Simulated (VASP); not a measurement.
A hop in Si (diamond): Na between interstitial sites, in a supercell of 65 atoms with charge -1. Nudged elastic band with 3 images between relaxed ends, without a climbing image, so the barrier is a lower bound. All values below come from PBE GGA, VASP's PBE PAW potentials (set 64) (plane waves; VASP 6.6.1). Numerical set-up: PREC = Normal, LREAL = Auto, ISYM = 0, NELECT = 258.0, 400 eV cut-off, 1×1×1 Γ-centred mesh, Gaussian smearing of 0.050 eV, potentials Si Na.

The cell is charged, with a uniform compensating background. The supercell is sampled at Γ alone, which is coarse: total energies, pressure and levels can be off, energies of defects by several tenths of an eV.

First end (POSCAR):

```
NaSi64
1.0
    10.937075    0.000000    0.000000
     0.000000   10.937075    0.000000
     0.000000    0.000000   10.937075
Si Na
64 1
Direct
     0.500068    0.998932    0.999063
     0.630913    0.120315    0.119601
     0.751968    0.250735    0.998489
     0.875727    0.374945    0.124898
     0.751462    0.999184    0.250213
     0.875299    0.124897    0.374820
     0.000363    0.000160    0.000242
     0.125362    0.124579    0.125438
     0.249263    0.248790    0.999297
     0.374829    0.375028    0.120720
     0.500857    0.501096    0.999239
     0.625144    0.625228    0.125559
     0.749871    0.749923    0.000404
     0.875122    0.874973    0.124911
     0.249493    0.998549    0.249243
     0.375169    0.120591    0.374469
     0.507867    0.242571    0.242187
     0.630007    0.374842    0.374662
     0.751289    0.500608    0.248853
     0.875039    0.624921    0.374792
     0.501242    0.999519    0.500834
     0.625783    0.125076    0.625477
     0.751375    0.249111    0.500808
     0.875015    0.375168    0.625359
     0.750343    0.999778    0.749785
     0.875202    0.124397    0.874706
     0.999242    0.499852    0.998664
     0.120109    0.630565    0.119886
     0.250918    0.751368    0.998996
     0.375646    0.874762    0.125309
     0.999641    0.249093    0.249297
     0.121133    0.375010    0.374922
     0.242518    0.507701    0.242445
     0.374768    0.629367    0.375266
     0.501073    0.750886    0.249974
     0.625727    0.875366    0.374923
     0.999467    0.998875    0.499539
     0.120262    0.120134    0.630244
     0.243194    0.242608    0.507687
     0.375641    0.374682    0.629925
     0.508045    0.507486    0.507767
     0.630495    0.630875    0.630302
     0.751697    0.751338    0.499437
     0.875631    0.874828    0.625498
     0.250616    0.999122    0.751079
     0.375169    0.124701    0.875016
     0.501462    0.248975    0.751455
     0.625684    0.375439    0.874937
     0.751259    0.500135    0.751027
     0.874751    0.625580    0.875124
     0.998927    0.751017    0.250592
     0.125388    0.874491    0.375028
     0.999465    0.500922    0.500941
     0.125163    0.624886    0.626090
     0.249226    0.750741    0.501569
     0.375184    0.875394    0.625303
     0.998914    0.250340    0.751101
     0.125126    0.374691    0.874943
     0.249486    0.500308    0.751099
     0.374872    0.625220    0.874686
     0.499572    0.751450    0.751213
     0.625729    0.874956    0.874843
     0.000266    0.749957    0.750500
     0.125187    0.875239    0.875025
     0.375499    0.375169    0.374953
```

Last end:

```
NaSi64
1.0
    10.937075    0.000000    0.000000
     0.000000   10.937075    0.000000
     0.000000    0.000000   10.937075
Si Na
64 1
Direct
     0.500679    1.000402    1.000382
     0.625332    0.125984    0.124917
     0.750868    0.249879    0.999684
     0.874645    0.375660    0.123657
     0.750333    1.000713    0.249488
     0.874415    0.123818    0.375481
     0.000158    0.000319    0.000330
     0.126090    0.123485    0.124502
     0.250207    0.249225    1.000163
     0.375723    0.374480    0.123752
     0.500106    0.500598    0.999997
     0.625923    0.624432    0.124454
     0.749779    0.750052    0.000432
     0.875203    0.874946    0.125174
     0.250532    0.999510    0.250167
     0.376346    0.123920    0.373735
     0.499987    0.250176    0.249680
     0.626137    0.374074    0.374175
     0.750245    0.499840    0.249688
     0.874040    0.625534    0.374069
     0.500639    1.000740    0.499965
     0.626768    0.124044    0.624576
     0.750520    0.249700    0.499918
     0.874172    0.374356    0.625906
     0.750519    0.999739    0.749808
     0.875267    0.124629    0.874661
     1.000042    0.500637    0.999683
     0.124017    0.626499    0.123827
     0.250461    0.750277    1.000086
     0.375186    0.875961    0.124138
     0.995131    0.244516    0.244751
     0.117938    0.367388    0.367493
     0.250000    0.500765    0.245311
     0.382455    0.632343    0.367832
     0.505418    0.755050    0.245601
     0.626765    0.876694    0.375553
     1.000532    1.000268    0.499794
     0.124329    0.124484    0.625695
     0.250902    0.245022    0.499905
     0.383576    0.366946    0.632739
     0.504997    0.500507    0.500101
     0.626195    0.626672    0.625752
     0.750633    0.750219    0.499796
     0.874900    0.875903    0.624253
     0.250137    1.000509    0.749924
     0.374779    0.123571    0.876321
     0.506066    0.244278    0.755976
     0.626647    0.376052    0.876374
     0.750150    0.500692    0.749957
     0.873651    0.624806    0.876332
     0.999784    0.749888    0.250197
     0.124640    0.875237    0.374593
     0.995671    0.500315    0.500174
     0.117755    0.631860    0.633309
     0.250395    0.753695    0.500942
     0.376162    0.876500    0.625796
     0.999742    0.249716    0.750054
     0.124177    0.373642    0.876162
     0.250711    0.499400    0.754878
     0.375930    0.626043    0.875902
     0.499963    0.750224    0.750092
     0.625064    0.875016    0.874935
    -0.004802    0.755006    0.755821
     0.126059    0.876483    0.876300
     0.250437    0.499098    0.500563
```

**Question.** Predict the energy profile and the barrier.

**Answer.** 
```json
[
 {"image": "0", "path length (Å)": "0.00", "E − E(first end) (eV)": "0.000"},
 {"image": "1", "path length (Å)": "0.77", "E − E(first end) (eV)": "0.407"},
 {"image": "2", "path length (Å)": "1.53", "E − E(first end) (eV)": "1.096"},
 {"image": "3", "path length (Å)": "2.29", "E − E(first end) (eV)": "0.424"},
 {"image": "4", "path length (Å)": "3.06", "E − E(first end) (eV)": "0.001"}
]
```
The highest image is number 2 (counting the first end as 0), 1.53 Å along the path. The barrier is 1.10 eV forward and 1.09 eV back; the ends differ by 0.00 eV.

The cell is a supercell with a defect, built from Si (diamond): Na between interstitial sites, charge -1. The run is not spin-polarised, so no state with unpaired spins was tried.
